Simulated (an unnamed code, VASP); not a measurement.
# SiSnBi2 (CuAu-ordered zincblende type (invented)): VASP beside the unnamed code, part 2 of 2

One calculation is typed for both programs; each brings its own data sets. How far apart do they land? The cell is generated by rule, not measured, and may not be a known phase. The cell is taken from a series of runs on this material, whose earlier steps may have relaxed, scaled, displaced or heated it; both programs get it as it stands.

VASP 6.6.1 and the unnamed code.

So far: Set-up; VASP: relaxation of cell and atoms, PBEsol.

### 3. The unnamed code: relaxation of cell and atoms, PBEsol

Level of this step: the unnamed code beside VASP: Kohn-Sham DFT, plane waves, PBEsol (unnamed code).

The unnamed code runs on its default PAW (the set named soft_2) files.

The same cell, functional, mesh and smearing now go to the unnamed code, which takes its cutoff from its data sets.

Contents of input.yaml:

```yaml
crystal:
  lattice:
    - [4.50706, 0.0, 0.0]
    - [0.0, 4.50706, 0.0]
    - [0.0, 0.0, 6.37395]
  atoms:
    - { symbol: Sn, position: [0.0, 0.0, 0.0] }
    - { symbol: Si, position: [0.5, 0.5, 0.5] }
    - { symbol: Bi, position: [0.0, 0.5, 0.25] }
    - { symbol: Bi, position: [0.5, 0.0, 0.75] }
kpoints:
  mp_grid: { grid: [4, 4, 4] }
hamiltonian:
  xc: pbesol
scf:
  occupations: { method: gaussian, width: 0.1 }
output:
  forces: true
  stress: true
  eigenvalues: true
relax:
  adjacent_minimum: "off"
  f_tol: 0.05
  max_steps: 80
  cell: { stress_tol: 0.5 }
```

Started as:

```console
dft run input.yaml --threads 2 --pin off --max-ram 5120MiB --backend cpu --events-out ev --progress --plain --runs-dir out
```

Numbers of over 12 decimals in the logs are rounded to 6 here.

What it wrote:

```text
The last accepted step is kept in <dir> (removed where the run ends without a failure and the disk answers)
Engine: dft, aarch64-unknown-linux-gnu
Pseudopotentials: kind: paw
Pseudopotential: Sn, paw, valence charge 14, recommended cutoff 420 eV (normal), Sn.paw
Pseudopotential: Si, paw, valence charge 4, recommended cutoff 420 eV (normal), Si.paw
Pseudopotential: Bi, paw, valence charge 15, recommended cutoff 420 eV (normal), Bi.paw
Functional definition: PBEsol
  exchange = pbesol_x
  correlation = pbesol_c
Crystal: 4 atoms, lattice volume = 129.478 Å³
Basis set: ecut = 420 eV, 2509 PW (Γ), exchange–correlation on 64×64×90 points (8 copies of the dense FFT grid, shifted against one another)
Bands: 29, of which v1, the nominal top of the filled ones, is band 24 counted from 1 (23 counted from 0)
Symmetry: 8 space group operations
Space group: P-4m2 (ITA 115), of the structure as read, at distance tolerance 5.1e-5 Å
k-points: 18 of 64 (time reversal used)
Non-local potential: Sn, projectors of the file, l = 0: 2, l = 1: 2, l = 2: 2, l = 3: 2
Non-local potential: Si, projectors of the file, l = 0: 2, l = 1: 2, l = 2: 2
Non-local potential: Bi, projectors of the file, l = 0: 2, l = 1: 2, l = 2: 2, l = 3: 2
PAW form: soft (Blöchl's): semilocal exchange-correlation on the pseudo side does not see the compensation charge
PAW frozen core: Sn, regenerated for the run's functional, and the local potential with it (the file was generated under x = pbe(κ = 0.804, μ = 0.219515), c = pbe(β = 0.066725))
PAW frozen core: Si, regenerated for the run's functional, and the local potential with it (the file was generated under x = pbe(κ = 0.804, μ = 0.219515), c = pbe(β = 0.066725))
PAW frozen core: Bi, regenerated for the run's functional, and the local potential with it (the file was generated under x = pbe(κ = 0.804, μ = 0.219515), c = pbe(β = 0.066725))
PAW one-centre angular grid: Sn, 590 points (default); XC on 64 Gauss nodes
PAW one-centre angular grid: Si, 110 points (default); XC on 64 Gauss nodes
PAW one-centre angular grid: Bi, 590 points (default); XC on 64 Gauss nodes
Initial density: superposition of atomic densities (neutral atoms: chi_scale 0, normalization atom), corrected by the library's trained network
Initial wavefunctions: pseudopotential atomic-orbital guess
Functional: x = pbesol(κ = 0.804, μ = 0.123457), c = pbesol(β = 0.046)
SCF iter   1: F=—  HF=-31052.955668 eV  |F-HF|=—  |Δ(HF+E_count)|=         —  Δρ=3.07e-3  dr2=2.08e-2  ethr=1.77e-3  ⟨swp⟩=6.3  Hψ=2333  notcnv=0
preconditioner: auto → LDOS  [metal: Δε(μ)=0.065 eV  Ē_g=7.846 eV  σ=0.100 eV  W_gap=0.35  n_scr=28 (ndim 8)  ℏωp=13.8 eV  f_vac=0.021  D(μ)=4.25/eV (n_scr^D=36)  β→1.0]
SCF iter   2: F=—  HF=-31052.951613 eV  |F-HF|=—  |Δ(HF+E_count)|=   4.06e-3  Δρ=1.48e-3  dr2=2.84e-3  ethr=4.33e-5  ⟨swp⟩=2.7  Hψ=1075  notcnv=0
SCF iter   3: F=—  HF=-31052.951036 eV  |F-HF|=—  |Δ(HF+E_count)|=   5.77e-4  Δρ=6.40e-4  dr2=7.41e-4  ethr=5.93e-6  ⟨swp⟩=2.0  Hψ=955  notcnv=0
SCF iter   4: F=—  HF=-31052.950850 eV  |F-HF|=—  |Δ(HF+E_count)|=   1.86e-4  Δρ=2.18e-4  dr2=1.37e-4  ethr=1.54e-6  ⟨swp⟩=2.9  Hψ=1077  notcnv=0
SCF iter   5: F=—  HF=-31052.950819 eV  |F-HF|=—  |Δ(HF+E_count)|=   3.09e-5  Δρ=6.55e-5  dr2=1.55e-5  ethr=2.86e-7  ⟨swp⟩=3.0  Hψ=942  notcnv=0
SCF iter   6: F=—  HF=-31052.950798 eV  |F-HF|=—  |Δ(HF+E_count)|=   2.09e-5  Δρ=1.51e-5  dr2=6.04e-7  ethr=3.24e-8  ⟨swp⟩=3.0  Hψ=1009  notcnv=0
SCF iter   7: F=—  HF=-31052.950798 eV  |F-HF|=—  |Δ(HF+E_count)|=   1.27e-7  Δρ=5.01e-6  dr2=1.12e-7  ethr=2.08e-10  ⟨swp⟩=8.2  Hψ=2554  notcnv=0
SCF iter   8: F=-31052.950798 eV  HF=-31052.950798 eV  |F-HF|=1.30e-9  |Δ(HF+E_count)|=   1.50e-8  Δρ=1.99e-6  dr2=5.23e-9  ethr=2.08e-10  ⟨swp⟩=5.0  Hψ=1976  notcnv=0
SCF 1 converged in 8 iterations: F = -31052.950798 eV  dr2 = 5.23e-9
  greatest PAW one-centre occupation: 0.991 electrons in one spin orbital (limit 2), on the Sn atom at site 0 (counted from 0), in its partial waves of l = 2
relax step   1: F+E_penalty+E_count = -31052.95079828 eV  Δ(F+E_penalty+E_count) = +0.000e0 eV  max|allowed force component| = 1.530e0 eV/Å  Δτ_max = 0.0000 Å  P = +6.612 GPa  Ω = 129.478 Å³  (8 SCF iters, dr2 threshold 1.00e-7 eV, accepted)
[...]
relax step   2: F+E_penalty+E_count = -31053.55142207 eV  Δ(F+E_penalty+E_count) = -6.006e-1 eV  max|allowed force component| = 1.893e-1 eV/Å  Δτ_max = 0.1950 Å  P = +1.163 GPa  Ω = 140.938 Å³  energy of the carried Pulay correction = -1.892e-3 eV  (7 SCF iters, dr2 threshold 4.00e-7 eV, accepted)
[...]
relax step   3: F+E_penalty+E_count = -31053.57614295 eV  Δ(F+E_penalty+E_count) = -2.472e-2 eV  max|allowed force component| = 3.166e-2 eV/Å  Δτ_max = 0.0199 Å  P = +0.158 GPa  Ω = 144.112 Å³  energy of the carried Pulay correction = -2.388e-3 eV  (5 SCF iters, dr2 threshold 4.00e-7 eV, accepted)
[...]
relax step   4: F+E_penalty+E_count = -31053.57833529 eV  Δ(F+E_penalty+E_count) = -2.192e-3 eV  max|allowed force component| = 3.156e-2 eV/Å  Δτ_max = 0.0000 Å  P = +0.156 GPa  Ω = 144.112 Å³  stress off target by 3.44e-1 GPa  SCF on the basis re-selected at this cell (its energy is not comparable with the rows above)  (5 SCF iters)
basis re-selected at this cell: Δ(F+E_penalty+E_count) = -2.192e-3 eV, ΔP = -0.001 GPa vs the last step (what re-selecting the basis moved, of the pressure what is left beyond the Pulay correction that the steps carried, after the strain that the cell walked since its last selection, with what the two solves' SCF thresholds leave and, on support functions, any second-order correction that the steps lacked; it is no m [...]
SCF converged after 5 iterations
Free energy (F): -31053.578335 eV
Harris-Foulkes:  -31053.578335 eV  (|F-HF|=1.95e-9)
Internal energy: -31053.562575 eV  (E = F + TS)
E sigma→0 (E₀):  -31053.570455 eV
Entropy (-TS):   -0.015760 eV (-3.940 meV/atom)
Fermi energy:    7.190695 eV
--- Per-component energies (eV) ---
  E_band       = -430.535987
  E_kinetic    = 830.555977
  E_local      = -4894.416655  (includes V_loc(G=0)·N_el)
  E_nonlocal   = 1117.963271
  E_hartree    = 1937.244608
  E_xc         = -732.066685
  E_vxc        = -428.859354  (∫ρ·V_xc dr)
  E_paw        = -25582.256090  (= ΣΔE_a)
  E_vpaw       = -930.269890  (= ΣTr[D̂ρ^β])
  E_aug_tail   = -0.000915  (compensation charges beyond the density's cutoff)
  E_ewald      = -3731.081990
  E_core_change = 0.495905  (= ΣΔE_core)
  E_smearing   = -0.015760  (= −TS)
  E_closure    = -0.000000  (closes the sum)
  Σ components = -31053.578335   (vs F -31053.578335, Δ=0.00e0)
--- Forces (eV/Å), atoms counted from 1 ---
  atom   1  Sn     0.00000000     0.00000000     0.00000000
  atom   2  Si     0.00000000     0.00000000     0.00000000
  atom   3  Bi    -0.00000000    -0.00000000     0.03155924
  atom   4  Bi    -0.00000000    -0.00000000    -0.03155924
  max |Σ_I F_I| component: 8.67e-17 eV/Å
--- Stress (GPa, compression-positive) ---
        0.343620       0.000000      -0.000000
        0.000000       0.343620      -0.000000
       -0.000000      -0.000000      -0.218952
  P = ⅓ Tr σ = 0.1561 GPa (1.561 kbar)
--- Band table (eV; the first three rows and the last of 18) ---
  k-point 0: bands = [... 20 lower, 3.6855, 5.9051, 6.0944, 6.0944, 6.9571, 7.0020, 8.4938, 8.4938, ... 1 higher]
  k-point 1: bands = [... 20 lower, 3.8374, 5.6009, 5.6009, 6.5306, 6.7948, 7.4747, 8.1934, 9.2255, ... 1 higher]
  k-point 2: bands = [... 20 lower, 4.0643, 5.1277, 5.1277, 6.8285, 6.9981, 7.6466, 8.2087, 10.3898, ... 1 higher]
  k-point 17: bands = [... 20 lower, 3.5022, 3.5676, 3.5676, 8.8865, 8.8865, 9.0475, 9.7423, 10.3524, ... 1 higher]
--- Relaxed structure (3 steps of the walk, 3 accepted, 1 SCFs on fresh bases) ---
  F+E_penalty+E_count = -31053.57833529 eV   max|allowed force component| = 3.156e-2 eV/Å   (the final SCF, on the basis selected at the relaxed cell)
  cell:  # Å, volume = 144.1118 Å³
    - [4.715980, 0, 0]
    - [0, 4.715980, 0.0]
    - [0, 0.0, 6.479708]
  atoms:
    - { symbol: Sn, position: [0, 0, 0.0] }
    - { symbol: Si, position: [0.5, 0.500000, 0.500000] }
    - { symbol: Bi, position: [0, 0.500000, 0.283722] }
    - { symbol: Bi, position: [0.5, 0, 0.716278] }
```

The job ended after 27 s (2 threads of Arm Neoverse N1, shared host; peak memory 0.4 GiB).

The column dr2 measures how far the density is from self-consistency, as an energy; F and HF (Harris–Foulkes) agree once it is small.

### 4. Comparison

Known differences besides the potentials themselves: the cutoff is 420 eV in the unnamed code and 600 eV in VASP; the unnamed code makes its cores anew for this functional, VASP keeps those of its PBE data sets; the unnamed code adds a Pulay correction to the stress that steers its cell, VASP none. Total energies have different zeros and are not compared.

Compared:

```tsv
quantity	unnamed code	VASP	difference
volume (Å³)	144.11	143.92	+0.14 %
edge a after relaxation, in the typed setting (Å)	4.716	4.766	-1.04 %
edge c after relaxation, in the typed setting (Å)	6.480	6.336	+2.26 %
```

### 5. Summary of results

| Property | Result |
| --- | --- |
| difference in edge c after relaxation, in the typed setting (relaxation of cell and atoms, PBEsol) | 2.3 % |

What this shows: The difference in edge c after relaxation, in the typed setting is 2.3 % (relaxation of cell and atoms, PBEsol), beyond the 1.2 % picked in this series as the mark of a large difference, as far as the stopping tolerances let one tell. Such differences can come from data sets, numerical settings and the points named under the comparisons, not from the functional's error against experiment.

[Lines on the potential files, build, host, timing and source positions are cut from VASP's logs without a mark.]

[Logs are printed without paths, hosts, clocks, repeated set-up lines and the standing remarks that a program may print on its own settings, such as how far it seeks lower states.]

[Hosts, paths, dates, database ids (printed as entryN), source tags and the programs' standing remarks are cut or masked in the printed files.]

[VASP runs that did not converge can be left out without a line of their own.]
